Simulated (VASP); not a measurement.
A convergence study with VASP on WC (space group no. 187 when undisturbed): a few settings are varied, all else stays as given below, so the limit is that of these other settings. One atom is moved off its site, so that forces are finite.

```yaml
crystal:
  lattice:
    - [1.46227, -2.53274, 0.00000]
    - [1.46227, 2.53274, 0.00000]
    - [0.00000, 0.00000, 2.85420]
  atoms:
    - { symbol: W, position: [0.00000, 0.00000, 0.01752] }
    - { symbol: C, position: [0.33333, 0.66667, 0.50000] }
```

Level of theory: LDA (Ceperley-Alder, Perdew-Zunger), VASP's LDA PAW potentials (set 64) (plane waves; VASP 6.6.1). The last row used: 400 eV cut-off, 16×16×14 Γ-centred mesh, tetrahedra with Blöchl corrections, potentials W_sv C.

Unless said otherwise, spin-orbit coupling is left out, though it shifts the bands of the heavy elements here.

```
setting        E (eV/atom)  pressure (GPa)  largest force (eV/Å)  irreducible k-points
-------------  -----------  --------------  --------------------  --------------------
5×5×5 mesh        -12.3201          -14.40                 0.536                    19
7×7×6 mesh               ?               ?                     ?                    40
8×8×7 mesh        -12.3284          -14.66                 0.581                    55
10×10×9 mesh      -12.3291          -14.69                 0.604                   102
13×13×11 mesh     -12.3288          -14.75                 0.613                   196
16×16×14 mesh            ?               ?                     ?                   366
```

Question: What belongs in the gaps?

Answer: 
- 7×7×6 mesh, E (eV/atom): -12.3233
- 7×7×6 mesh, pressure (GPa): -14.42
- 7×7×6 mesh, largest force (eV/Å): 0.566
- 16×16×14 mesh, E (eV/atom): -12.3287
- 16×16×14 mesh, pressure (GPa): -14.77
- 16×16×14 mesh, largest force (eV/Å): 0.616

Left out are rungs that failed or repeat a setting and relaxations that didn't move; long series are thinned to 24 rows.

The structure is a typed WC crystal (space group no. 187). The cell was not relaxed at this level, it is distorted from the ideal structure.
